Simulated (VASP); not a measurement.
**Ge2Sb2Te5: structure and properties in VASP**

What structure does Ge2Sb2Te5 take at this level, and what are its properties? The steps: relaxing cell and atoms (r2SCAN + rVV10), density, ELF and potential (r2SCAN + rVV10), bands along the symmetry lines (r2SCAN + rVV10), density of states (r2SCAN + rVV10), optical spectrum (r2SCAN + rVV10) and independent-particle dielectric function (r2SCAN + rVV10). The start is a computed cell from the Materials Project.

Calculated with VASP 6.6.1; r2SCAN with rVV10; plane waves and PAW (Ge_d, Sb, Te).

Most raw output is cut from this account.

## (1) The structure

Before any relaxation, the start is as follows. Symmetry: P-3m1, No. 164, trigonal system. Conventional cell: a = 4.294 Å, b = 4.294 Å, c = 17.101 Å, α = 90.00°, β = 90.00°, γ = 120.00°. Nearest to Ge lie 6 Te at 3.00 to 3.04 Å. Nearest to Sb lie 6 Te at 3.01 to 3.20 Å. Te has 6 Ge at 3.04 Å nearest. Te has 3 Ge at 3.00 Å and 3 Sb at 3.20 Å nearest. Nearest to Te lie 3 Sb at 3.01 Å. Farther neighbours and most contacts between anions are not listed.

As a file:

```cif
data_structure
_symmetry_space_group_name_H-M 'P 1'
_symmetry_Int_Tables_number 1
_cell_length_a 4.2941
_cell_length_b 4.2941
_cell_length_c 17.1013
_cell_angle_alpha 90.000
_cell_angle_beta 90.000
_cell_angle_gamma 120.000
_cell_volume 273.09
loop_
_atom_site_label
_atom_site_type_symbol
_atom_site_fract_x
_atom_site_fract_y
_atom_site_fract_z
_atom_site_occupancy
Ge1 Ge 0.33333 0.66667 0.89711 1
Ge2 Ge 0.66667 0.33333 0.10290 1
Sb3 Sb 0.00000 0.00000 0.67993 1
Sb4 Sb 0.00000 0.00000 0.32007 1
Te5 Te 0.00000 0.00000 0.00000 1
Te6 Te 0.66667 0.33333 0.79846 1
Te7 Te 0.33333 0.66667 0.20154 1
Te8 Te 0.33333 0.66667 0.58011 1
Te9 Te 0.66667 0.33333 0.41989 1
```

## (2) Relaxing cell and atoms (r2SCAN + rVV10)

Properties are meant for the cell that this level of theory prefers, so cell and atoms are relaxed first (ISIF = 3) until forces and stress are small; EDIFFG sets the threshold. r2SCAN adds the kinetic-energy density, costs more than a GGA and is run with LASPH. LUSE_VDW switches on a nonlocal correlation term for dispersion.

Contents of INCAR:

```
SYSTEM = Ge2Sb2Te5
PREC = Accurate
ENCUT = 410
EDIFF = 1E-06
NELM = 100
ISMEAR = 0
SIGMA = 0.05
LREAL = .FALSE.
ALGO = Normal
METAGGA = R2SCAN
LUSE_VDW = .TRUE.
IVDW_NL = 2
BPARAM = 11.95
CPARAM = 0.0093
LASPH = .TRUE.
NBANDS = 43
LORBIT = 11
LWAVE = .FALSE.
LCHARG = .FALSE.
KPAR = 4
NCORE = 2
IBRION = 2
NSW = 60
ISIF = 3
EDIFFG = -0.01
```

Contents of POSCAR:

```
Ge2Sb2Te5
1.0
    4.2940644248      0.0000000000      0.0000000000
   -2.1470322124      3.7187688774      0.0000000000
    0.0000000000      0.0000000000     17.1013460000
Ge Sb Te
2 2 5
Direct
    0.3333333300      0.6666666700      0.8971050000
    0.6666666700      0.3333333300      0.1028950000
    0.0000000000      0.0000000000      0.6799320000
    0.0000000000      0.0000000000      0.3200680000
    0.0000000000      0.0000000000      0.0000000000
    0.6666666700      0.3333333300      0.7984580000
    0.3333333300      0.6666666700      0.2015420000
    0.3333333300      0.6666666700      0.5801080000
    0.6666666700      0.3333333300      0.4198920000
```

Contents of KPOINTS:

```
Automatic mesh
0
Gamma
5 5 2
0 0 0
```

Potentials, in the order of the species: Ge_d, Sb and Te (PBE family, release 64).

Launch:

```bash
mpirun -np 8 vasp_std
```

Run time: 15 min. Hardware: 8 MPI ranks of Intel Xeon 6975P-C (Granite Rapids), shared host; peak memory 3.4 GiB; 1.9 h of CPU time.

The gap is read on the k-mesh alone, so it is an upper bound where the band edges lie off the mesh. The PAW data sets were made with PBE, which is usual practice but a small mismatch for other functionals. The run keeps the 12 symmetry operations of its start, so it cannot find a distortion of lower symmetry.

Relaxation path:

```tsv
step	energy less that of the first step (eV)	largest force (eV/Å)	pressure (GPa)	volume (Å³)
1	0.0000	0.2864	-1.25	273.09
2	-0.0227	0.1789	0.73	263.85
3	-0.0288	0.1192	0.10	266.71
4	-0.0288	0.1191	0.05	266.83
5	-0.0329	0.1085	0.04	266.87
6	-0.0429	0.1253	0.06	266.99
7	-0.0525	0.1806	0.07	267.20
8	-0.0569	0.1592	0.03	267.52
9	-0.0672	0.0933	-0.02	268.47
10	-0.0746	0.1493	-0.07	270.38
11	-0.0783	0.0675	0.03	270.29
12	-0.0793	0.0402	0.07	270.23
13	-0.0794	0.0433	0.07	270.22
14	-0.0802	0.0479	-0.10	271.14
15	-0.0802	0.0448	-0.08	271.08
16	-0.0807	0.0120	0.07	270.62
17	-0.0807	0.0152	0.03	270.70
18	-0.0808	0.0092	0.00	270.97
```

```tsv
conventional cell, symmetrised	before	after	change
a (Å)	4.294	4.242	-1.2 %
b (Å)	4.294	4.242	-1.2 %
c (Å)	17.101	17.389	+1.7 %
volume (Å³/atom)	30.34	30.11	-0.8 %
```

The atoms that moved most (Å, as changes of fractional coordinates times the final cell):

```tsv
atom	dx	dy	dz	length
Te8	0.000	0.000	0.186	0.186
Te9	0.000	0.000	-0.186	0.186
Sb3	0.000	0.000	0.151	0.151
Sb4	0.000	0.000	-0.151	0.151
Te6	0.000	0.000	0.130	0.130
Te7	0.000	0.000	-0.130	0.130
Ge2	0.000	0.000	-0.065	0.065
Ge1	0.000	0.000	0.065	0.065
```

The relaxed structure:

```xyz
9
Lattice="4.2419 0.0000 0.0000 -2.1209 3.6736 0.0000 0.0000 0.0000 17.3888" Properties=species:S:1:pos:R:3 pbc="T T T"
Ge    0.0000    2.4490   15.6647
Ge    2.1209    1.2245    1.7240
Sb    0.0000    0.0000   11.9740
Sb    0.0000    0.0000    5.4148
Te    0.0000    0.0000    0.0000
Te    2.1209    1.2245   14.0146
Te    0.0000    2.4490    3.3741
Te    0.0000    2.4490   10.2730
Te    2.1209    1.2245    7.1158
```

A gap read on the k-mesh alone can miss the band edges.

This step gave:

```
electrons                       : 68
bands                           : 43
irreducible k points            : 10
symmetry operations             : 12
free energy (TOTEN)             : -205.0504 eV
Fermi energy                    : 6.360 eV
pressure                        : -0.003873 GPa
metallic                        : no
valence top at k                : 0, 0, 0
conduction bottom at k          : 0, 0, 0
least direct gap at k           : 0, 0, 0
SCF cycles over all ionic steps : 150
gap on the k-mesh               : 0.4201 eV
least direct gap on the k-mesh  : 0.4201 eV
```

It ends with a largest force of 0.009 eV/Å and a pressure of 0.00 GPa.

## (3) Density, ELF and potential (r2SCAN + rVV10)

A single point on the relaxed cell gives a clean self-consistent state, with density, ELF and potential written out.

Edit INCAR of step 2 so:

```diff
@@ -18,8 +18,6 @@
 LWAVE = .FALSE.
-LCHARG = .FALSE.
-KPAR = 4
+LCHARG = .TRUE.
 NCORE = 2
-IBRION = 2
-NSW = 60
-ISIF = 3
-EDIFFG = -0.01
+ISIF = 2
+LELF = .TRUE.
+LVHAR = .TRUE.
```

Contents of POSCAR:

```
Ge2Sb2Te5
1.0
    4.2418690297      0.0000000000      0.0000000000
   -2.1209345149      3.6735663393      0.0000000000
    0.0000000000      0.0000000000     17.3887530475
Ge Sb Te
2 2 5
Direct
    0.3333333300      0.6666666700      0.9008526741
    0.6666666700      0.3333333300      0.0991473259
    0.0000000000      0.0000000000      0.6886050579
    0.0000000000      0.0000000000      0.3113949421
    0.0000000000      0.0000000000      0.0000000000
    0.6666666700      0.3333333300      0.8059583024
    0.3333333300      0.6666666700      0.1940416976
    0.3333333300      0.6666666700      0.5907829094
    0.6666666700      0.3333333300      0.4092170906
```

KPOINTS is that of step 2.

Launch:

```bash
mpirun -np 8 vasp_std
```

Run time: 52 s. Hardware: 8 MPI ranks; peak memory 1.8 GiB; 6.3 min of CPU time.

This step gave:

```yaml
electronic_steps: 21
bands: 44
free_energy_toten: -205.0489 eV
fermi_energy: 6.361 eV
pressure: -0.01355 GPa
gap_on_the_k_mesh: 0.4200 eV
least_direct_gap_on_the_k_mesh: 0.4200 eV
```

Valence electrons inside each PAW sphere by angular momentum. Sphere charges, by row:

```tsv
atom	s (e)	p (e)	d (e)	tot (e)
Ge1	1.309	0.779	10.02	12.1
Ge2	1.309	0.779	10.02	12.1
Sb3	1.275	0.96	0.053	2.289
Sb4	1.275	0.96	0.053	2.289
Te5	1.384	1.976	0.036	3.396
Te6	1.389	1.975	0.036	3.4
Te7	1.389	1.975	0.036	3.4
Te8	1.407	1.934	0.028	3.369
Te9	1.407	1.934	0.028	3.369
```

Electrostatic potential energy in the ac plane at fractional y = 0.000, with atoms of Sb and Te within 0.2 Å of it. With pseudopotentials it is smooth inside the atoms' cores, unlike the true potential.

Values in eV, 24 rows by 14 columns, each cell a mean:
```
-76 -69 -42 -13  -1   2   2   2   2   1  -4 -21 -55 -73
-10  -7  -2   0   1   1   0   0   0   1   1   0  -4  -9
  3   3   3   2   1   0  -1  -2  -1   1   2   3   3   3
  4   4   3   3   2   0  -1  -1  -1   1   2   3   3   4
  3   3   3   2   1  -1  -3  -3  -2  -1   1   2   3   3
 -4  -3  -1   1   1   1   0   0   0   1   1   0  -2  -3
-64 -55 -31 -10  -2   1   2   2   2   0  -4 -15 -41 -60
-87 -84 -58 -21  -4   0   2   2   2  -1  -7 -33 -71 -86
-40 -32 -16  -5  -1   0   0   0   0   0  -2  -7 -22 -35
  0   0   1   1   0  -2  -3  -3  -3  -1   1   1   1   0
  3   3   3   3   2   0  -1  -1   0   1   2   3   3   3
  4   4   4   4   3   3   3   3   3   3   4   4   4   4
  4   4   4   4   3   3   2   2   2   3   3   4   4   4
  3   3   3   2   1   0  -2  -2  -1   0   2   3   3   3
 -4  -3  -1   0   0  -1  -2  -3  -2  -1   0   0  -2  -3
-61 -52 -28  -9  -2   0   1   1   1   0  -3 -14 -38 -56
-87 -84 -59 -21  -4   1   2   2   2  -1  -7 -33 -72 -86
-44 -35 -18  -5  -1   1   2   2   2   1  -2  -8 -25 -39
  0   0   1   1   1   0  -1  -2  -1   0   1   1   1   0
  3   3   3   2   1  -1  -3  -3  -2   0   1   3   3   3
  4   4   3   3   2   0  -1  -1  -1   1   2   3   3   4
  2   2   2   2   1   0  -1  -2  -1   0   2   2   2   2
-26 -20  -8  -2   1   1   1   1   1   1   0  -3 -13 -23
-85 -80 -55 -18  -2   2   3   3   2   0  -6 -29 -68 -83
```
Columns run along a (4.2 Å; values clipped at the 3rd and 97th percentile), rows up along c (17.4 Å). Atoms in or near the plane, at fractional coordinates: Sb at (0.00, 0.69), Sb at (0.00, 0.31), Te at (0.00, 0.00).

Valence density in the ac plane at fractional y = 0.000, with atoms of Sb and Te within 0.2 Å of it. It is the smooth field of the valence electrons, not physical close to the nuclei.

Ten even steps from '0' (-0.18 e/Å³) to '9' (0.49 e/Å³), each cell a mean:
```
47986433457996
77654444445567
33334555544333
33334566654333
33345667654333
55544555544455
56765433445776
03775433446762
67765555555676
44445566654444
33334455543333
22233333333322
22333344333322
33334556544333
54455566655544
56765544456776
03775433346761
77765444445677
44444556554444
33344677654333
33334566654333
44444455544444
88765444445688
05996433457983
```
Columns run along a (4.2 Å), rows up along c (17.4 Å). Atoms in or near the plane, at fractional coordinates: Sb at (0.00, 0.69), Sb at (0.00, 0.31), Te at (0.00, 0.00).

ELF in the ac plane at fractional y = 0.000, with atoms of Sb and Te within 0.2 Å of it. It is the smooth field of the valence electrons, not physical close to the nuclei.

Values, 24 rows by 14 columns, each cell a mean:
```
0.69 0.76 0.83 0.81 0.67 0.37 0.16 0.11 0.21 0.49 0.74 0.83 0.81 0.73
0.75 0.72 0.64 0.50 0.35 0.29 0.30 0.31 0.30 0.30 0.40 0.55 0.68 0.74
0.19 0.16 0.12 0.13 0.21 0.34 0.42 0.44 0.40 0.29 0.17 0.12 0.13 0.17
0.02 0.03 0.08 0.19 0.36 0.53 0.62 0.64 0.59 0.47 0.30 0.14 0.05 0.03
0.06 0.07 0.13 0.30 0.53 0.70 0.76 0.78 0.75 0.65 0.45 0.23 0.09 0.06
0.55 0.50 0.41 0.35 0.39 0.52 0.61 0.64 0.59 0.47 0.36 0.36 0.45 0.52
0.85 0.86 0.83 0.71 0.47 0.25 0.19 0.18 0.20 0.32 0.57 0.77 0.85 0.86
0.75 0.80 0.83 0.77 0.58 0.30 0.16 0.14 0.19 0.40 0.66 0.80 0.83 0.78
0.71 0.70 0.67 0.60 0.53 0.51 0.53 0.53 0.52 0.51 0.56 0.63 0.68 0.71
0.24 0.25 0.29 0.41 0.58 0.70 0.75 0.76 0.74 0.66 0.52 0.35 0.26 0.24
0.04 0.05 0.12 0.29 0.51 0.67 0.73 0.75 0.72 0.62 0.44 0.22 0.08 0.04
0.01 0.02 0.03 0.07 0.12 0.18 0.21 0.22 0.20 0.16 0.10 0.05 0.02 0.01
0.01 0.02 0.05 0.11 0.22 0.32 0.37 0.39 0.36 0.28 0.18 0.08 0.03 0.02
0.06 0.07 0.15 0.34 0.57 0.72 0.77 0.79 0.76 0.67 0.49 0.26 0.11 0.06
0.38 0.37 0.38 0.44 0.56 0.67 0.72 0.73 0.71 0.63 0.51 0.41 0.37 0.38
0.76 0.76 0.74 0.67 0.54 0.44 0.42 0.41 0.42 0.47 0.59 0.70 0.76 0.76
0.76 0.81 0.84 0.78 0.58 0.27 0.12 0.09 0.15 0.38 0.67 0.82 0.84 0.79
0.84 0.83 0.77 0.62 0.42 0.29 0.29 0.30 0.28 0.32 0.49 0.68 0.80 0.84
0.36 0.32 0.27 0.30 0.44 0.61 0.69 0.72 0.67 0.55 0.38 0.28 0.29 0.34
0.03 0.05 0.12 0.29 0.52 0.68 0.75 0.77 0.73 0.63 0.44 0.22 0.08 0.04
0.03 0.03 0.06 0.15 0.29 0.45 0.55 0.57 0.53 0.40 0.24 0.11 0.05 0.03
0.35 0.30 0.22 0.18 0.22 0.32 0.39 0.41 0.37 0.28 0.19 0.19 0.26 0.32
0.80 0.80 0.75 0.63 0.44 0.29 0.25 0.25 0.26 0.34 0.51 0.68 0.78 0.80
0.60 0.71 0.82 0.82 0.72 0.40 0.15 0.09 0.21 0.54 0.77 0.83 0.78 0.66
```
Columns run along a (4.2 Å), rows up along c (17.4 Å). Atoms in or near the plane, at fractional coordinates: Sb at (0.00, 0.69), Sb at (0.00, 0.31), Te at (0.00, 0.00).

In this run the pressure is -0.01 GPa, small enough to go on.

## (4) Bands along the symmetry lines (r2SCAN + rVV10)

The mesh alone shows little of the dispersion and can miss band extrema, so KPOINTS_OPT adds a path through the symmetry points after the self-consistent cycle.

Edit INCAR of step 3 so:

```diff
@@ -15,9 +15,7 @@
 LASPH = .TRUE.
-NBANDS = 43
+NBANDS = 56
 LORBIT = 11
 LWAVE = .FALSE.
-LCHARG = .TRUE.
+LCHARG = .FALSE.
+KPAR = 4
 NCORE = 2
-ISIF = 2
-LELF = .TRUE.
-LVHAR = .TRUE.
```

POSCAR is that of step 3.

KPOINTS is that of step 3.

Contents of KPOINTS_OPT:

```
Line mode
12
Line-mode
Reciprocal
  0.00000000   0.00000000   0.00000000 GAMMA
  0.50000000   0.00000000   0.00000000 M

  0.50000000   0.00000000   0.00000000 M
  0.33333333   0.33333333   0.00000000 K

  0.33333333   0.33333333   0.00000000 K
  0.00000000   0.00000000   0.00000000 GAMMA

  0.00000000   0.00000000   0.00000000 GAMMA
  0.00000000   0.00000000   0.50000000 A

  0.00000000   0.00000000   0.50000000 A
  0.50000000   0.00000000   0.50000000 L

  0.50000000   0.00000000   0.50000000 L
  0.33333333   0.33333333   0.50000000 H

  0.33333333   0.33333333   0.50000000 H
  0.00000000   0.00000000   0.50000000 A

  0.50000000   0.00000000   0.50000000 L
  0.50000000   0.00000000   0.00000000 M

  0.33333333   0.33333333   0.00000000 K
  0.33333333   0.33333333   0.50000000 H
```

Launch:

```bash
mpirun -np 8 vasp_std
```

The job ended after 4.3 min (8 MPI ranks; peak memory 3.5 GiB; 31 min of CPU time).

Spin-orbit coupling is off here; with elements this heavy it splits and shifts levels by tenths of an eV or more.

This step gave:

- electronic steps: 19
- bands: 56
- Fermi energy: 6.358 eV
- pressure: -0.01720 GPa
- least gap on mesh and path: 0.4049 eV
- least direct gap on mesh and path: 0.4200 eV
- conduction bottom at k: 0.06061, 0.06061, 0

Electronic bands along the path, in eV, zero at the valence-band top; v1 is the highest filled band, c1 the lowest empty one:

```tsv
point	v4	v3	v2	v1	c1	c2	c3	c4
Γ	-1.39	-0.90	-0.67	0.00	0.42	0.42	0.66	0.99
0.45 of the way	-1.57	-1.23	-0.53	-0.35	0.86	1.00	1.18	1.64
M	-1.73	-1.57	-1.45	-0.75	0.63	1.08	1.09	1.57
0.45 of the way	-1.89	-1.53	-0.93	-0.72	0.77	1.03	1.20	2.06
K	-2.26	-0.84	-0.84	-0.76	0.93	0.93	1.28	2.77
0.45 of the way	-1.57	-1.28	-0.60	-0.55	0.89	1.10	1.26	1.83
Γ	-1.39	-0.90	-0.67	0.00	0.42	0.42	0.66	0.99
0.45 of the way	-1.41	-1.06	-0.56	-0.04	0.46	0.46	0.70	0.91
A	-1.44	-1.28	-0.45	-0.10	0.53	0.53	0.76	0.80
0.55 of the way	-1.51	-1.28	-1.08	-0.26	0.90	0.99	1.40	1.58
L	-2.06	-1.80	-1.45	-0.58	0.59	0.79	1.61	1.79
0.55 of the way	-2.29	-1.50	-0.74	-0.73	0.82	1.18	1.66	1.80
H	-1.90	-1.23	-1.23	-1.15	1.61	1.61	1.98	1.99
0.45 of the way	-1.52	-1.25	-0.84	-0.61	1.09	1.23	1.55	1.58
A	-1.44	-1.28	-0.45	-0.10	0.53	0.53	0.76	0.80
jump to L	-2.06	-1.80	-1.45	-0.58	0.59	0.79	1.61	1.79
0.45 of the way	-1.98	-1.56	-1.50	-0.69	0.70	0.89	1.16	1.73
M	-1.73	-1.57	-1.45	-0.75	0.63	1.08	1.09	1.57
jump to K	-2.26	-0.84	-0.84	-0.76	0.93	0.93	1.28	2.77
0.45 of the way	-2.12	-1.00	-1.00	-0.91	1.16	1.16	1.48	2.49
H	-1.90	-1.23	-1.23	-1.15	1.61	1.61	1.98	1.99
```

Of the projections kept (Ge, Sb, Te), the largest for each band there; the rest of the weight can lie on other orbitals:

```tsv
point	v4	v3	v2	v1	c1	c2	c3	c4
Γ	Te 0.94	Te 0.57	Te 0.57	Te 0.68	Ge 0.40	Ge 0.40	Te 0.41	Sb 0.44
M	Te 0.92	Te 0.94	Te 0.64	Te 0.58	Sb 0.37	Ge 0.41	Te 0.54	Te 0.48
K	Te 0.61	Te 0.79	Te 0.79	Te 0.80	Te 0.34	Te 0.34	Sb 0.38	Te 0.55
Γ	Te 0.94	Te 0.57	Te 0.57	Te 0.68	Ge 0.40	Ge 0.40	Te 0.41	Sb 0.44
A	Te 0.95	Te 0.64	Te 0.51	Te 0.68	Ge 0.45	Ge 0.45	Te 0.47	Sb 0.49
L	Te 0.58	Te 0.83	Te 0.95	Te 0.64	Te 0.35	Ge 0.37	Te 0.50	Te 0.59
```

The path finds the gap of the mesh within 0.02 eV, so the mesh comes close to both band edges.

## (5) Density of states (r2SCAN + rVV10)

A density of states needs more k-points than a total energy; ISMEAR = -5 takes tetrahedra, and LORBIT projects the states on the PAW spheres. The mesh is finer than in the run before.

Edit INCAR of step 4 so:

```diff
@@ -5,3 +5,3 @@
 NELM = 100
-ISMEAR = 0
+ISMEAR = -5
 SIGMA = 0.05
@@ -19,3 +19,3 @@
 LCHARG = .FALSE.
-KPAR = 4
-NCORE = 2
+KPAR = 8
+NEDOS = 2001
```

POSCAR is that of step 4.

Contents of KPOINTS:

```
Automatic mesh
0
Gamma
8 8 2
0 0 0
```

Launch:

```bash
mpirun -np 8 vasp_std
```

Elapsed: 3.2 min, on 8 MPI ranks; peak memory 6.4 GiB; 23 min of CPU time.

On this mesh force components of up to 0.10 eV/Å appear, so the relaxed positions are not converged with the sampling.

Numbers from this step:

```
electronic steps               : 18
irreducible k points           : 20
free energy (TOTEN)            : -205.0083 eV
Fermi energy                   : 6.161 eV
pressure                       : 0.01366 GPa
conduction bottom at k         : 0, 0, 0
gap on the k-mesh              : 0.4274 eV
least direct gap on the k-mesh : 0.4274 eV
```

The density of states has structure finer than the step of the table below, so its rows give means over 0.5 eV, whole bins alone (the curve runs from -12.0 to 1.67 eV). Peaks (eV: height): total -11.74: 9.47, -11.43: 8.89, 0.89: 9.49, 1.13: 10.1; Te p -2.31: 2.88, -1.37: 2.65, -0.98: 2.81, -0.67: 2.52; Sb p -5.27: 0.694, -3.71: 0.771, 0.89: 1.47, 1.13: 1.42; Ge p -2.31: 0.650, 0.89: 1.36, 1.05: 1.40; Te s -11.74: 5.73, -11.43: 5.75, -9.17: 0.758.

States under -12.0 eV and over 1.7 eV are left out. The density of states by energy, zero at the valence-band top; means over each step; 7 of 8 lines; values in states/eV/cell:

```tsv
energy (eV)	total	Te p	Sb p	Ge p	Te s	Ge s	Sb s
-11.5	6.95	0.0147	0.0416	0.0609	4.40	0.0865	0.0728
-11.0	0.0213	0	7.3e-5	2.0e-4	0.0141	1.8e-4	6.2e-5
-10.5	0	0	0	0	0	0	0
-10.0	1.81	0.0765	0.00477	0.00205	0.178	0.0413	0.797
-9.5	2.99	0.124	0.0113	0.00425	0.444	0.131	1.15
-9.0	3.56	0.184	0.0129	0.00661	0.519	0.738	0.772
-8.5	3.04	0.173	0.00803	0.0121	0.373	1.07	0.284
-8.0	2.23	0.123	0.00806	0.00937	0.319	0.894	0.105
-7.5	1.25	0.0736	0.00521	0.00828	0.263	0.396	0.112
-7.0	0.507	0.0316	0.00268	0.00436	0.111	0.180	0.0252
-6.5	0.330	0.0205	0.00238	0.00282	0.0782	0.119	0.0145
-6.0	0.676	0.114	0.0303	0.0322	0.0671	0.0888	0.0140
-5.5	2.68	0.620	0.228	0.143	0.0247	0.0163	0.00465
-5.0	3.47	0.826	0.339	0.146	0.0333	0.0208	0.00724
-4.5	4.79	1.21	0.437	0.232	0.0490	0.0300	0.0187
-4.0	7.20	1.91	0.658	0.358	0.0956	0.0498	0.0290
-3.5	6.89	1.92	0.611	0.366	0.0906	0.0612	0.0264
-3.0	6.81	2.04	0.494	0.413	0.0983	0.0615	0.0474
-2.5	7.04	2.27	0.378	0.476	0.102	0.0765	0.0604
-2.0	5.41	1.89	0.184	0.379	0.0693	0.0674	0.0828
-1.5	5.51	2.21	0.103	0.209	0.0453	0.0693	0.134
-1.0	5.21	1.99	0.101	0.139	0.0484	0.249	0.185
-0.5	4.34	1.62	0.0696	0.0517	0.0383	0.347	0.210
0.0	0.228	0.0917	0.00251	0.00299	0.00378	0.0142	0.0171
0.5	0.848	0.0852	0.126	0.136	0.0260	0.00222	0.00478
1.0	8.25	0.998	1.22	1.15	0.302	0.0342	0.0679
```

Force by atom:

```tsv
atom	x (eV/Å)	y (eV/Å)	z (eV/Å)	size
Ge1	0.000	0.000	0.085	0.085
Ge2	0.000	0.000	-0.085	0.085
Sb3	0.000	0.000	0.104	0.104
Sb4	0.000	0.000	-0.104	0.104
Te5	0.000	0.000	0.000	0.000
Te6	0.000	0.000	-0.104	0.104
Te7	0.000	0.000	0.104	0.104
Te8	0.000	0.000	-0.090	0.090
Te9	0.000	0.000	0.090	0.090
```

The gap on this mesh is 0.43 eV. In the top eV of the valence band the largest shares in the PAW spheres are Te p 38 % and Ge s 7 %; in the lowest eV of the conduction band, Sb p 15 %, Ge p 14 % and Te p 13 %. The rest lies in smaller channels or between the spheres.

(Part 1 of 2 ends here.)

[Lines on the potential files, build, host, timing and source positions are cut from VASP's logs without a mark.]

[Logs are printed without paths, hosts, clocks, repeated set-up lines and the standing remarks that a program may print on its own settings, such as how far it seeks lower states.]

[Hosts, paths, dates, database ids (printed as entryN), source tags and the programs' standing remarks are cut or masked in the printed files.]

[A measured line is paired with the nearest computed mode of its activity, which favours agreement.]

[In band tables of VASP the shares of atoms and orbitals are scaled to a sum of 1 inside the atoms' spheres.]
